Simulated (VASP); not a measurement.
OSZICAR of a VASP run on Hg (a10):

### OSZICAR
```
       N       E                     dE             d eps       ncg     rms          rms(c)
DAV:   1     0.572517964038E+02    0.57252E+02   -0.57110E+03  4142   0.906E+02
DAV:   2     0.738835084764E+00   -0.56513E+02   -0.53384E+02  3938   0.223E+02
DAV:   3    -0.177848396393E+00   -0.91668E+00   -0.91619E+00  4150   0.332E+01
DAV:   4    -0.178712633874E+00   -0.86424E-03   -0.86422E-03  4004   0.103E+00
DAV:   5    -0.178714129706E+00   -0.14958E-05   -0.14958E-05  3716   0.408E-02    0.247E+00
RMM:   6    -0.157470125223E+00    0.21244E-01   -0.48990E-02  3780   0.246E+00    0.193E+00
RMM:   7    -0.156655500899E+00    0.81462E-03   -0.76902E-03  3780   0.795E-01    0.909E-01
RMM:   8    -0.156871360297E+00   -0.21586E-03   -0.10335E-03  3780   0.511E-01    0.530E-02
RMM:   9    -0.156894977568E+00   -0.23617E-04   -0.11745E-04  3777   0.120E-01    0.260E-02
RMM:  10    -0.156904352727E+00   -0.93752E-05   -0.30775E-05  3023   0.829E-02
   1 F= -.15690435E+00 E0= -.15660545E+00  d E =-.156904E+00
```

**Question.** Which electronic solver shows in the log?

**Answer.** It is blocked Davidson (ALGO = Normal, or the opening steps of other solvers) and then RMM-DIIS (ALGO = Fast or VeryFast). The INCAR had ALGO = Fast.

**Question.** Can the final energy be trusted as converged?

**Answer.** Self-consistency was reached. It stopped with EDIFF = 1E-5, NELM = 100, NSW = 20 and EDIFFG = -0.03 after 1 ionic step (PBE GGA, plane waves, VASP's PBE PAW potentials (set 64)).

The compound is Hg in the a10 structure. It was relaxed first, which changed the volume by +23 %.
